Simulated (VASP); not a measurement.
```xyz
14
Lattice="-3.3876 3.3876 3.3876 3.3876 -3.3876 3.3876 3.3876 3.3876 -3.3876" Properties=species:S:1:pos:R:3 pbc="T T T"
Zr    -0.0078     5.0891     0.8307
Zr     0.0224     1.6917     2.5476
Zr     0.8395    -0.0183     5.0827
Zr     2.5512     0.0327     1.6807
Zr     5.0639     0.8399     0.0136
Zr     1.6890     2.5496     0.0116
N      2.1616     2.1107     2.1311
N      0.4452    -0.4627     2.9685
N      1.2361     4.6446    -1.2317
N      2.9352     0.4366    -0.4495
N     -1.2995     1.2893     4.6126
N      0.4392     0.4391     0.4394
N      4.6590    -1.2611     1.2390
N     -0.4095     2.9444     0.4493
```

Level of theory: PBE GGA, VASP's PBE PAW potentials (set 64) (plane waves; VASP). Numerical set-up: LREAL = Auto, 400 eV cut-off, 5×5×5 Γ-centred mesh, Gaussian smearing of 0.010 eV, potentials Zr_sv N.

At this cut-off the stress carries a Pulay error, which pulls relaxed volumes low.

Task: Give the stress tensor in GPa (positive for a compressed cell).

Result: 
```
-0.12  -0.88  -0.63
-0.88  -1.21   0.42
-0.63   0.42  -1.85
```
The pressure is its mean diagonal, -1.06 GPa.

The structure comes from a computed database's Zr3N4 entry; how it stands against other phases isn't given here. The cell was not relaxed at this level, atoms are displaced from their ideal sites.
